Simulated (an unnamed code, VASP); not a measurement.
# Sb: VASP beside the unnamed code, part 2 of 2

One calculation is typed for both programs; each brings its own data sets. How far apart do they land? The cell is taken from a series of runs on this material, whose earlier steps may have relaxed, scaled, displaced or heated it; both programs get it as it stands.

VASP 6.6.1 and the unnamed code.

So far: The starting structure; the unnamed code: zone-centre phonons, PBE, pair 1; VASP: zone-centre phonons, PBE, pair 1; Differences.

## Step 5: VASP: zone-centre phonons, PBE, pair 2

Level of this step: PBE; plane waves and PAW (Sb) (VASP).

Second derivatives magnify differences that forces hide, and they need a tight electronic threshold.

Input file INCAR:

```
SYSTEM = Sb
PREC = Accurate
ENCUT = 500
EDIFF = 1E-08
NELM = 120
ISMEAR = 0
SIGMA = 0.01
LREAL = .FALSE.
ALGO = Normal
GGA = PE
NBANDS = 11
LORBIT = 11
LWAVE = .FALSE.
LCHARG = .FALSE.
ISIF = 2
IBRION = 8
LASPH = .TRUE.
GGA_COMPAT = .FALSE.
EFERMI = MIDGAP
NELMDL = -8
KPAR = 2
```

Input file POSCAR:

```
Sb
1.0
    3.9995598203      0.0000000000      0.0000000000
   -1.9997799102      3.5708457818      0.0000000000
    0.0000000000      0.0000000000     27.0800000000
Sb
2
Direct
    0.3347678703      0.6695357404      0.3998474944
    0.6652321300      0.3304642598      0.3387049428
```

Input file KPOINTS:

```
Automatic mesh
0
Gamma
9 9 1
0 0 0
```

PAW data sets: Sb (PBE family, release 64).

Run with:

```console
$ mpirun -np 2 vasp_std
```

Numbers of over 12 decimals in the logs are rounded to 6 here.

Log:

```text
[... set-up lines as in an earlier step ...]
 entering main loop
       N       E                     dE             d eps       ncg     rms          rms(c)
DAV:   1     0.554799597312E+02    0.55480E+02   -0.25005E+03   550   0.542E+02
DAV:   2    -0.364735732908E+01   -0.59127E+02   -0.53797E+02   886   0.860E+01
DAV:   3    -0.806733887159E+01   -0.44200E+01   -0.44097E+01   795   0.319E+01
DAV:   4    -0.813748565957E+01   -0.70147E-01   -0.70137E-01   684   0.487E+00
[...]
DAV:  24    -0.809131030208E+01   -0.19248E-07    0.67441E-10   643   0.249E-05    0.493E-06
DAV:  25    -0.809131031784E+01   -0.15755E-07    0.63842E-10   575   0.242E-05    0.144E-06
DAV:  26    -0.809131032016E+01   -0.23260E-08    0.76198E-10   468   0.689E-06
   1 F= -.80913103E+01 E0= -.80913103E+01  d E =0.000000E+00
 Linear response reoptimize wavefunctions to high precision
DAV:   1    -0.809131032071E+01   -0.55218E-09    0.76291E-10   532   0.399E-06
DAV:   2    -0.809131032071E+01    0.00000E+00    0.76947E-10   449   0.888E-07
 Linear response DOF=           3
 Linear response progress:
[...]
RMM:  10    -0.230544866064E-01   -0.17913E-07   -0.34609E-10  1011   0.482E-05    0.534E-06
RMM:  11    -0.230544990167E-01   -0.12410E-07   -0.15404E-10  1048   0.135E-05    0.167E-06
RMM:  12    -0.230544976567E-01    0.13600E-08   -0.35821E-11   961   0.734E-06    0.779E-07
 first order change of Fermi-energy   0.86519E+00
 force on displaced ion       1 direction 2 :   0.000  -5.891  -0.188
 Linear response progress:
  Degree of freedom:   3/  3
       N       E                     dE             d eps       ncg     rms          rms(c)
RMM:   1    -0.432947683866E-01   -0.43295E-01    0.27162E-02  1085   0.114E+00
RMM:   2    -0.425841095382E-01    0.71066E-03   -0.17275E-03   919   0.242E-01    0.752E-02
RMM:   3    -0.423109940338E-01    0.27312E-03   -0.17818E-04   997   0.703E-02    0.436E-02
RMM:   4    -0.420993164500E-01    0.21168E-03   -0.15113E-04  1014   0.528E-02    0.133E-02
[...]
RMM:  13    -0.421278987255E-01   -0.75388E-07   -0.91846E-09  1107   0.167E-04    0.535E-05
RMM:  14    -0.421281046465E-01   -0.20592E-06   -0.22723E-08  1116   0.250E-04    0.318E-05
RMM:  15    -0.421281056340E-01   -0.98745E-09   -0.41110E-10  1067   0.479E-05    0.135E-05
 first order change of Fermi-energy   0.20924E+01
 force on displaced ion       1 direction 3 :   0.000  -0.191  -9.484
 Linear response finished
```

Parts of OUTCAR (step 5):

```text
  Total        0.9827402      0.2082559      0.1403946     -0.0000000      0.0014367     -0.0000000
  in kB        4.0711521      0.8627321      0.5816062     -0.0000000      0.0059516     -0.0000000
  external PRESSURE =       1.8384968 kB  Pullay stress =       0.0000000 kB

 POSITION                                       TOTAL-FORCE (eV/Angst)
 -----------------------------------------------------------------------------------
      0.00000      2.39081     10.82787        -0.000000      0.000781      0.086047
      1.99978      1.18004      9.17213         0.000000     -0.000781     -0.086047
 -----------------------------------------------------------------------------------
    total drift:                               -0.000000     -0.000000     -0.000002

[... 2 further parts left out ...]
```

## Step 6: unnamed code: zone-centre phonons, PBE, pair 2

The same cell, functional and mesh now go to the unnamed code, which takes its cutoff from its data sets.

The cell is taken from a series of runs on this material, whose earlier steps may have relaxed, scaled, displaced or heated it; both programs get it as it stands.

Input file input.yaml:

```yaml
crystal:
  lattice:
    - [3.9995598203, 0.0, 0.0]
    - [-1.9997799102, 3.5708457818, 0.0]
    - [0.0, 0.0, 27.08]
  atoms:
    - { symbol: Sb, position: [0.3347678701, 0.6695357403, 0.3998474944] }
    - { symbol: Sb, position: [0.6652321299, 0.3304642597, 0.3387049428] }
  periodic: [true, true, false]
kpoints:
  mp_grid: { grid: [9, 9, 1] }
hamiltonian:
  xc: pbe
  pseudopotentials: { kind: paw, paw: { folder: soft_1 } }
scf:
  occupations: { method: fixed }
output:
  eigenvalues: true
phonons:
  method: dfpt
```

Run with:

```console
$ dft run input.yaml --threads 4 --pin off --max-ram 16384MiB --backend cpu --events-out ev --progress --plain --runs-dir out
```

Log:

```text
[...]
Crystal: 2 atoms, lattice volume = 386.751 Å³
Basis set: ecut = 420 eV, 7539 PW (Γ), exchange–correlation on 60×60×384 points (8 copies of the dense FFT grid, shifted against one another)
Bands: 19, of which v1, the nominal top of the filled ones, is band 15 counted from 1 (14 counted from 0)
Symmetry: 4 space group operations
[...]
k-point 24: bands = [... 11 lower, -11.9291, -7.5432, -7.5261, -5.6403, -2.5195, -2.3800, -0.9739, 0.9588]
  ° read free of the cell's end (the report's vacuum.weakly_bound_levels)
[...]
ASR residual: 8.865e-5 → 0.000e0 eV/Å²; symmetrization residual: 1.593e-5 eV/Å²
[...]
ASR residual per site (eV/Å²): 8.85e-5 8.87e-5
  Γ frequencies (cm⁻¹): 0.00 0.00 0.00 160.13 162.11 202.31
[...]
[key lines of the parts left out:]
SCF converged after 9 iterations
Free energy (F): -12968.977890 eV
Fermi energy:    -4.529056 eV
```

Elapsed: 35 s, on 4 threads of Arm Neoverse V1, shared host; peak memory 1.1 GiB.

## Step 7: Comparison

What differs besides the data sets and the points named for the pairs above, as far as they apply: the data sets hold 30 valence electrons in the unnamed code (on its PAW soft_1 files) and 10 in VASP. Total energies have different zeros and are not compared.

The two programs side by side:

```csv
quantity,unnamed code,VASP,difference
optical mode 1 (cm⁻¹),160.1,162.1,-1.21 %
optical mode 2 (cm⁻¹),162.1,164.0,-1.15 %
optical mode 3 (cm⁻¹),202.3,205.9,-1.76 %
```

Modes are paired by rising frequency, not by their patterns, so a pair may set unlike modes beside each other; they are those without the splitting of longitudinal modes. Where the cell holds vacuum, a pressure given here is an average over it and none of the material.

## Step 8: VASP: zone-centre phonons, PBE, pair 3

Second derivatives magnify differences that forces hide, and they need a tight electronic threshold.

INCAR is that of step 5.

Input file POSCAR:

```
Sb
1.0
    4.1232575468      0.0000000000      0.0000000000
   -2.0616287734      3.4637204084      0.0000000000
    0.0000000000      0.0000000000     27.0800000000
Sb
2
Direct
    0.3317936473      0.6635872946      0.3998473339
    0.6682063527      0.3364127054      0.3387051033
```

KPOINTS is that of step 5.

Run with:

```console
$ mpirun -np 2 vasp_std
```

Log:

```text
[... set-up lines as in an earlier step ...]
 entering main loop
       N       E                     dE             d eps       ncg     rms          rms(c)
DAV:   1     0.561708690330E+02    0.56171E+02   -0.24200E+03   550   0.533E+02
DAV:   2    -0.311585244935E+01   -0.59287E+02   -0.54203E+02   844   0.883E+01
DAV:   3    -0.806206604495E+01   -0.49462E+01   -0.49335E+01   787   0.333E+01
DAV:   4    -0.813725938153E+01   -0.75193E-01   -0.75178E-01   716   0.505E+00
[...]
DAV:  24    -0.809159222200E+01   -0.44364E-07    0.36376E-10   697   0.441E-05    0.457E-06
DAV:  25    -0.809159223670E+01   -0.14701E-07    0.65842E-10   579   0.222E-05    0.114E-06
DAV:  26    -0.809159223948E+01   -0.27804E-08    0.74874E-10   471   0.814E-06
   1 F= -.80915922E+01 E0= -.80915922E+01  d E =0.000000E+00
 Linear response reoptimize wavefunctions to high precision
DAV:   1    -0.809159223998E+01   -0.50522E-09    0.76112E-10   567   0.377E-06
DAV:   2    -0.809159224001E+01   -0.28876E-10    0.76751E-10   464   0.846E-07
 Linear response DOF=           3
 Linear response progress:
[...]
RMM:   9    -0.227648840573E-01    0.37408E-07   -0.94435E-10  1045   0.961E-05    0.120E-05
RMM:  10    -0.227649206070E-01   -0.36550E-07   -0.14470E-10   990   0.451E-05    0.346E-06
RMM:  11    -0.227649262769E-01   -0.56700E-08   -0.25686E-11  1062   0.128E-05    0.155E-06
 first order change of Fermi-energy  -0.60489E+00
 force on displaced ion       1 direction 2 :  -0.000  -6.029   0.197
 Linear response progress:
  Degree of freedom:   3/  3
       N       E                     dE             d eps       ncg     rms          rms(c)
RMM:   1    -0.433262029400E-01   -0.43326E-01    0.27068E-02  1097   0.114E+00
RMM:   2    -0.425888140621E-01    0.73739E-03   -0.17071E-03   927   0.240E-01    0.751E-02
RMM:   3    -0.423171611192E-01    0.27165E-03   -0.17865E-04   997   0.701E-02    0.436E-02
RMM:   4    -0.421057289567E-01    0.21143E-03   -0.15058E-04  1014   0.529E-02    0.133E-02
[...]
RMM:  13    -0.421346795121E-01   -0.76893E-07   -0.75126E-09  1108   0.169E-04    0.537E-05
RMM:  14    -0.421348880462E-01   -0.20853E-06   -0.17813E-08  1116   0.252E-04    0.315E-05
RMM:  15    -0.421348890803E-01   -0.10341E-08    0.62056E-09  1071   0.486E-05    0.137E-05
 first order change of Fermi-energy   0.21395E+01
 force on displaced ion       1 direction 3 :  -0.000   0.195  -9.484
 Linear response finished
```

OUTCAR, selected parts (step 8):

```text
  Total        0.2345797      0.9542023      0.1401465      0.0000000     -0.0018707      0.0000000
  in kB        0.9717823      3.9529295      0.5805783      0.0000000     -0.0077498      0.0000000
  external PRESSURE =       1.8350967 kB  Pullay stress =       0.0000000 kB

 POSITION                                       TOTAL-FORCE (eV/Angst)
 -----------------------------------------------------------------------------------
      0.00000      2.29848     10.82787         0.000000     -0.001083      0.085744
      2.06163      1.16524      9.17213        -0.000000      0.001083     -0.085744
 -----------------------------------------------------------------------------------
    total drift:                                0.000000     -0.000001     -0.000003

[... 1 part as in an earlier step ...]

[... 1 further part left out ...]
```

## Step 9: unnamed code: zone-centre phonons, PBE, pair 3

The same cell, functional and mesh now go to the unnamed code, which takes its cutoff from its data sets.

The cell is taken from a series of runs on this material, whose earlier steps may have relaxed, scaled, displaced or heated it; both programs get it as it stands.

input.yaml, the sections that differ from step 6:

```yaml
crystal:
  lattice:
    - [4.1232575468, 0.0, 0.0]
    - [-2.0616287734, 3.4637204084, 0.0]
    - [0.0, 0.0, 27.08]
  atoms:
    - { symbol: Sb, position: [0.3317936473, 0.6635872946, 0.3998473339] }
    - { symbol: Sb, position: [0.6682063527, 0.3364127054, 0.3387051033] }
  periodic: [true, true, false]
# kpoints, hamiltonian, scf, output, phonons: as in step 6
```

Run with:

```console
$ dft run input.yaml --threads 4 --pin off --max-ram 16384MiB --backend cpu --events-out ev --progress --plain --runs-dir out
```

Log:

```text
[...]
Crystal: 2 atoms, lattice volume = 386.751 Å³
Basis set: ecut = 420 eV, 7543 PW (Γ), exchange–correlation on 60×60×384 points (8 copies of the dense FFT grid, shifted against one another)
Bands: 19, of which v1, the nominal top of the filled ones, is band 15 counted from 1 (14 counted from 0)
Symmetry: 4 space group operations
[...]
k-point 24: bands = [... 11 lower, -11.9440, -7.5281, -7.4608, -5.6898, -2.5309, -2.2912, -0.6664, 1.0616]
  ° read free of the cell's end (the report's vacuum.weakly_bound_levels)
[...]
ASR residual: 1.018e-4 → 0.000e0 eV/Å²; symmetrization residual: 3.434e-5 eV/Å²
[...]
ASR residual per site (eV/Å²): 9.52e-5 1.02e-4
  Γ frequencies (cm⁻¹): 0.00 0.00 0.00 160.17 162.05 202.31
[...]
[key lines of the parts left out:]
SCF converged after 9 iterations
Free energy (F): -12968.978166 eV
Fermi energy:    -4.539949 eV
```

Elapsed: 36 s, on 4 threads of Arm Neoverse V1, shared host; peak memory 1.1 GiB.

## Step 10: Comparison

What differs besides the data sets and the points named for the pairs above, as far as they apply: the data sets hold 30 valence electrons in the unnamed code (on its PAW soft_1 files) and 10 in VASP. Total energies have different zeros and are not compared.

Compared:

```
             quantity  unnamed  VASP  difference
optical mode 1 (cm⁻¹)   160.2  162.2     -1.23 %
optical mode 2 (cm⁻¹)   162.1  164.0     -1.16 %
optical mode 3 (cm⁻¹)   202.3  205.9     -1.77 %
```

Modes are paired by rising frequency, not by their patterns, so a pair may set unlike modes beside each other; they are those without the splitting of longitudinal modes. Where the cell holds vacuum, a pressure given here is an average over it and none of the material.

## Step 11: Summary of results

```
r.m.s. difference of the optical zone-centre modes, each program's sorted by frequency (zone-centre phonons, PBE, pair 1) : 2.8 cm⁻¹
difference in optical mode 3 (zone-centre phonons, PBE, pair 1)                                                           : -1.8 %
r.m.s. difference of the optical zone-centre modes, each program's sorted by frequency (zone-centre phonons, PBE, pair 2) : 2.6 cm⁻¹
difference in optical mode 3 (zone-centre phonons, PBE, pair 2)                                                           : -1.8 %
r.m.s. difference of the optical zone-centre modes, each program's sorted by frequency (zone-centre phonons, PBE, pair 3) : 2.6 cm⁻¹
difference in optical mode 3 (zone-centre phonons, PBE, pair 3)                                                           : -1.8 %
```

The r.m.s. difference of the optical zone-centre modes, each program's sorted by frequency is 2.8 cm⁻¹ (zone-centre phonons, PBE, pair 1). The data sets hold unlike numbers of valence electrons (30 in the unnamed code and 10 in VASP), so part of the differences may come from the potentials. Among the rows given in per cent, the largest difference of the zone-centre phonons, PBE, pair 1 pair is in optical mode 3, -1.8 %. Among the rows given in per cent, the largest difference of the zone-centre phonons, PBE, pair 2 pair is in optical mode 3, -1.8 %. Among the rows given in per cent, the largest difference of the zone-centre phonons, PBE, pair 3 pair is in optical mode 3, -1.8 %. 1 further pair of this series is not shown here. Such differences can come from data sets, numerical settings and the points named under the comparisons, not from the functional's error against experiment.

[Lines on the potential files, build, host, timing and source positions are cut from VASP's logs without a mark.]

[Logs are printed without paths, hosts, clocks, repeated set-up lines and the standing remarks that a program may print on its own settings, such as how far it seeks lower states.]

[Hosts, paths, dates, database ids (printed as entryN), source tags and the programs' standing remarks are cut or masked in the printed files.]

[VASP runs that did not converge can be left out without a line of their own.]
